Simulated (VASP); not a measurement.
# BaAlPb (P-6m2) in VASP: vibrations by perturbation theory with PBEsol

Aim: the vibrations by perturbation theory of BaAlPb with PBEsol.

Program: VASP 6.6.1. These are calculated values, not measurements. Logs are shortened: lines on timing, memory, paths and dates and some standing lists are left out, and cuts for length are marked.

### Step 1. The cell of the first run

Symmetry: P-6m2, No. 187, hexagonal system. Conventional cell: a = 4.760 Å, b = 4.760 Å, c = 9.790 Å, α = 90.00°, β = 90.00°, γ = 120.00°. Within 4.3 Å of Ba (site symmetry -6m2) lie 6 Al at 3.29 Å and 6 Pb at 3.80 Å. Within 4.7 Å of Ba (site symmetry -6m2) lie 6 Pb at 3.57 Å and 6 Al at 4.14 Å. Al (site symmetry 3m) has 3 Pb at 2.87 Å and 3 Ba at 3.29 Å and 1 Al at 3.60 Å within 3.8 Å. Within 3.8 Å of Pb (site symmetry 3m) lie 3 Al at 2.87 Å and 6 Ba at 3.57 to 3.80 Å.

### Step 2. Vibrations by perturbation theory, PBEsol

Contents of INCAR:

```
SYSTEM = BaAlPb
PREC = Accurate
ENCUT = 520
EDIFF = 1E-8
ISMEAR = 1
SIGMA = 0.15
LREAL = .False.
LASPH = .True.
NELM = 80
ALGO = Normal
ISIF = 2
LWAVE = .False.
LCHARG = .False.
GGA = PS
NBANDS = 36
IBRION = 8
NSW = 1
KPAR = 4
```

Contents of KPOINTS:

```
Automatic mesh
0
Gamma
  9 9 4
  0 0 0
```

Contents of POSCAR:

```
BaAlPb
1.0
    4.7602515265      0.0000000000      0.0000000000
   -2.3801257632      4.1224987503      0.0000000000
    0.0000000000      0.0000000000      9.7901690183
Ba Al Pb
2 2 2
Direct
    0.0000000000      0.0000000000      0.5000000000
    0.0000000000      0.0000000000      0.0000000000
    0.3333333333      0.6666666667      0.6839707089
    0.3333333333      0.6666666667      0.3160292911
    0.6666666667      0.3333333333      0.7675704909
    0.6666666667      0.3333333333      0.2324295091
```

Potentials or basis: VASP PAW PBE potentials, release 64 (Ba_sv, Al, Pb_d).

On the command line:

```console
> cat potpaw_PBE.64/Ba_sv/POTCAR potpaw_PBE.64/Al/POTCAR potpaw_PBE.64/Pb_d/POTCAR > POTCAR
> mpirun -np 4 vasp_std > vasp.out
```

OUTCAR:

```text
SYSTEM = BaAlPb
   PREC = Accurate
   ENCUT = 520
   EDIFF = 1E-8
   ISMEAR = 1
   LREAL = .False.
   LASPH = .True.
   NELM = 80
   ISIF = 2
   GGA = PS
   IBRION = 8
   NSW = 1

 ion  position               nearest neighbor table
   1  0.000  0.000  0.500-   3 3.29   4 3.29   3 3.29   4 3.29   3 3.29   4 3.29   5 3.80   6 3.80
                             5 3.80   6 3.80   5 3.80   6 3.80
   2  0.000  0.000  0.000-   5 3.57   6 3.57   5 3.57   6 3.57   5 3.57   6 3.57
   3  0.333  0.667  0.684-   5 2.87   5 2.87   5 2.87   1 3.29   1 3.29   1 3.29
   4  0.333  0.667  0.316-   6 2.87   6 2.87   6 2.87   1 3.29   1 3.29   1 3.29
   5  0.667  0.333  0.768-   3 2.87   3 2.87   3 2.87   2 3.57   2 3.57   2 3.57   1 3.80   1 3.80
                             1 3.80
   6  0.667  0.333  0.232-   4 2.87   4 2.87   4 2.87   2 3.57   2 3.57   2 3.57   1 3.80   1 3.80
                             1 3.80

  LATTYP: Found a hexagonal cell.
 ALAT       =     4.7602515265
 C/A-ratio  =     2.0566495203

  Lattice vectors:

 A1 = (   4.7602515265,   0.0000000000,   0.0000000000)
 A2 = (  -2.3801257632,   4.1224987503,   0.0000000000)
 A3 = (   0.0000000000,   0.0000000000,   9.7901690183)

Analysis of symmetry for initial positions (statically):
=====================================================================
 Subroutine PRICEL returns:
 Original cell was already a primitive cell.

 Routine SETGRP: Setting up the symmetry group for a
 hexagonal supercell.

 Subroutine GETGRP returns: Found 12 space group operations
 (whereof 12 operations were pure point group operations)
 out of a pool of 24 trial point group operations.

The static configuration has the point symmetry D_3h.

Analysis of symmetry for dynamics (positions and initial velocities):
=====================================================================
 Subroutine PRICEL returns:
 Original cell was already a primitive cell.

 Routine SETGRP: Setting up the symmetry group for a
 hexagonal supercell.

 Subroutine GETGRP returns: Found 12 space group operations
 (whereof 12 operations were pure point group operations)
 out of a pool of 24 trial point group operations.

The dynamic configuration has the point symmetry D_3h.

 Subroutine INISYM returns: Found 12 space group operations
 (whereof 12 operations are pure point group operations),
 and found     1 'primitive' translations

----------------------------------------------------------------------------------------

[... 1113 lines left out ...]
     0.000000000  0.000000000  9.790169018     0.000000000  0.000000000  0.102143283

 POSITION                                       TOTAL-FORCE (eV/Angst)
 -----------------------------------------------------------------------------------
      0.00000      0.00000      4.89508        -0.000000      0.000000      0.000000
      0.00000      0.00000      0.00000        -0.000000      0.000000      0.000000
     -0.00000      2.74833      6.69619        -0.000000      0.000000      0.038448
     -0.00000      2.74833      3.09398        -0.000000      0.000000     -0.038448
      2.38013      1.37417      7.51464         0.000000     -0.000000     -0.019508
      2.38013      1.37417      2.27552         0.000000     -0.000000      0.019508
 -----------------------------------------------------------------------------------
    total drift:                               -0.000000      0.000000      0.000000

  FREE ENERGIE OF THE ION-ELECTRON SYSTEM (eV)
  ---------------------------------------------------
  free  energy   TOTEN  =       -22.6279355038 eV

  energy  without entropy=      -22.6298243485  energy(sigma->0) =      -22.62856512

[... ionic steps 2 to 15 ...]

--------------------------------------- Ionic step       16  -------------------------------------------

------------------------ aborting loop because EDIFF is reached ----------------------------------------

[... ionic steps 17 to 17 ...]

--------------------------------------- Ionic step       18  -------------------------------------------

 Free energy of the ion-electron system (eV)
  ---------------------------------------------------
  ---------------------------------------------------
  free energy    TOTEN  =        -0.35261782 eV

  energy without entropy =       -0.35262124

------------------------ aborting loop because EDIFF is reached ----------------------------------------

 INTERNAL STRAIN TENSOR  FOR ION    5  DIRECTION 3   (eV/Angst):
 -----------------------------------------------------------------------------
    -0.18511 -0.00000  0.00000
    -0.00000 -0.18511  0.00000
    -0.00000 -0.00000 -0.52980

 INTERNAL STRAIN TENSOR FOR ION    6 for displacements in x,y,z  (eV/Angst):
          X           Y           Z          XY          YZ          ZX
  --------------------------------------------------------------------------------
  x     0.00000    -0.00000     0.00000     0.82280     0.00000     2.83670
  y     0.82280    -0.82280     0.00000    -0.00000     2.31771     0.00000
  z     0.18511     0.18511     0.52980     0.00000    -0.00000    -0.00000

 SECOND DERIVATIVES (NOT SYMMETRIZED)
 ------------------------------------
               1X          1Y          1Z          2X          2Y          2Z          3X          3Y          3Z          4X          4Y          4Z          5X          5Y          5Z          6X          6Y          6Z
  1X    -5.075431   -0.000000    0.000000    0.146841    0.000000    0.000000    1.861403    0.000000    0.000000    1.861403    0.000000    0.000000    0.602892    0.000000    0.000000    0.602892    0.000000    0.000000
  1Y    -0.000000   -5.075431    0.000000    0.000000    0.146841    0.000000    0.000000    1.861403   -0.000000    0.000000    1.861403    0.000000    0.000000    0.602892    0.000000    0.000000    0.602892    0.000000
  1Z     0.000000    0.000000   -5.074280   -0.000000    0.000000    0.517618   -0.000000   -0.000000    0.944097    0.000000   -0.000000    0.944097    0.000000   -0.000000    1.334234    0.000000    0.000000    1.334234
  2X     0.146996    0.000000    0.000000   -2.064171   -0.000000    0.000000   -0.061552   -0.000000   -0.000000   -0.061552   -0.000000    0.000000    1.020139    0.000000    0.000000    1.020139    0.000000   -0.000000
  2Y     0.000000    0.146996    0.000000   -0.000000   -2.064171    0.000000   -0.000000   -0.061552    0.000000   -0.000000   -0.061552    0.000000    0.000000    1.020139    0.000000    0.000000    1.020139    0.000000
  2Z    -0.000000    0.000000    0.511329    0.000000   -0.000000   -3.204431   -0.000000   -0.000000    0.610358   -0.000000    0.000000    0.610358    0.000000    0.000000    0.736193    0.000000   -0.000000    0.736193
  3X     1.864209    0.000000   -0.000000   -0.059664   -0.000000    0.000000   -5.641627   -0.000000   -0.000000    0.067307    0.000000    0.000000    3.747566    0.000000    0.000000    0.022209    0.000000    0.000000
  3Y     0.000000    1.864209    0.000000   -0.000000   -0.059664   -0.000000   -0.000000   -5.641627    0.000000    0.000000    0.067307    0.000000    0.000000    3.747566    0.000000    0.000000    0.022209    0.000000
  3Z     0.000000    0.000000    0.935669    0.000000   -0.000000    0.639812    0.000000   -0.000000   -2.370907    0.000000    0.000000   -0.472788    0.000000    0.000000    1.208307    0.000000    0.000000    0.059908
  4X     1.864209    0.000000    0.000000   -0.059664   -0.000000   -0.000000    0.067307    0.000000    0.000000   -5.641627   -0.000000    0.000000    0.022209    0.000000    0.000000    3.747566    0.000000    0.000000
  4Y     0.000000    1.864209   -0.000000   -0.000000   -0.059664    0.000000    0.000000    0.067307    0.000000   -0.000000   -5.641627   -0.000000    0.000000    0.022209    0.000000    0.000000    3.747566   -0.000000
  4Z    -0.000000    0.000000    0.935669   -0.000000    0.000000    0.639812   -0.000000    0.000000   -0.472788   -0.000000    0.000000   -2.370907   -0.000000    0.000000    0.059908    0.000000    0.000000    1.208307
  5X     0.604045    0.000000    0.000000    1.023028    0.000000   -0.000000    3.753372    0.000000    0.000000    0.024527    0.000000    0.000000   -5.445018   -0.000000   -0.000000    0.040046    0.000000    0.000000
  5Y     0.000000    0.604045    0.000000    0.000000    1.023028    0.000000    0.000000    3.753372   -0.000000    0.000000    0.024527    0.000000   -0.000000   -5.445018    0.000000    0.000000    0.040046    0.000000
  5Z     0.000000    0.000000    1.342515   -0.000000   -0.000000    0.708962    0.000000    0.000000    1.220467    0.000000    0.000000    0.067041    0.000000    0.000000   -3.375745    0.000000   -0.000000    0.036759
  6X     0.604045    0.000000   -0.000000    1.023028    0.000000    0.000000    0.024527    0.000000   -0.000000    3.753372    0.000000    0.000000    0.040046    0.000000    0.000000   -5.445018   -0.000000   -0.000000
  6Y     0.000000    0.604045   -0.000000    0.000000    1.023028   -0.000000    0.000000    0.024527   -0.000000    0.000000    3.753372   -0.000000    0.000000    0.040046   -0.000000   -0.000000   -5.445018   -0.000000
  6Z    -0.000000   -0.000000    1.342515    0.000000    0.000000    0.708962   -0.000000    0.000000    0.067041   -0.000000    0.000000    1.220467   -0.000000    0.000000    0.036759   -0.000000    0.000000   -3.375745

 Eigenvectors and eigenvalues of the dynamical matrix
 ----------------------------------------------------

   1 f  =    7.472625 THz    46.951885 2PiTHz  249.259927 cm-1    30.904278 meV
             X         Y         Z           dx          dy          dz
      0.000000  0.000000  4.895085     0.193735    0.077330   -0.000000
      0.000000  0.000000  0.000000    -0.015450   -0.006167    0.000000
     -0.000000  2.748333  6.696189    -0.623789   -0.248988   -0.000000
     -0.000000  2.748333  3.093980    -0.623789   -0.248988   -0.000000
      2.380126  1.374166  7.514645     0.152600    0.060911    0.000000
      2.380126  1.374166  2.275524     0.152600    0.060911    0.000000
[... 145 lines left out ...]
  18 f/i=    0.002517 THz     0.015812 2PiTHz    0.083943 cm-1     0.010408 meV
             X         Y         Z           dx          dy          dz
      0.000000  0.000000  4.895085     0.320274    0.287220    0.000000
      0.000000  0.000000  0.000000     0.320567    0.287482    0.000000
     -0.000000  2.748333  6.696189     0.141869    0.127227    0.000000
     -0.000000  2.748333  3.093980     0.141869    0.127227    0.000000
      2.380126  1.374166  7.514645     0.392847    0.352303    0.000000
      2.380126  1.374166  2.275524     0.392847    0.352303    0.000000

--------------------------------------------------------------------------------------------------------

 ELASTIC MODULI CONTR FROM IONIC RELAXATION (kBar)
 Direction    XX          YY          ZZ          XY          YZ          ZX
 --------------------------------------------------------------------------------
 XX         -74.4327     38.5466     28.9124     -0.0000     -0.0000      0.0000
 YY          38.5466    -74.4327     28.9124     -0.0000      0.0000     -0.0000
 ZZ          28.9124     28.9124    -49.9706      0.0000     -0.0000     -0.0000
 XY          -0.0000     -0.0000      0.0000    -56.4897      0.0000     -0.0000
 YZ          -0.0000      0.0000     -0.0000      0.0000    -51.7858     -0.0000
 ZX           0.0000     -0.0000     -0.0000     -0.0000     -0.0000    -64.9055
 --------------------------------------------------------------------------------
```

It took 39 min on 4 MPI ranks of Intel Xeon Platinum 8375C at 2.90GHz (Ice Lake), shared host; peak memory 2.1 GiB.

What came out:

```
Highest phonon frequency at Γ, LO-TO splitting left out : 249 cm⁻¹
```

Phonon frequencies in cm⁻¹ (negative: imaginary):
| q point | frequencies |
| --- | --- |
| (0.000, 0.000, 0.000) | 0 0 0 58 61 61 69 69 85 102 102 105 142 177 247 247 249 249 |

Caveat: spin-orbit coupling is left out, which moves the levels of the heavy elements.
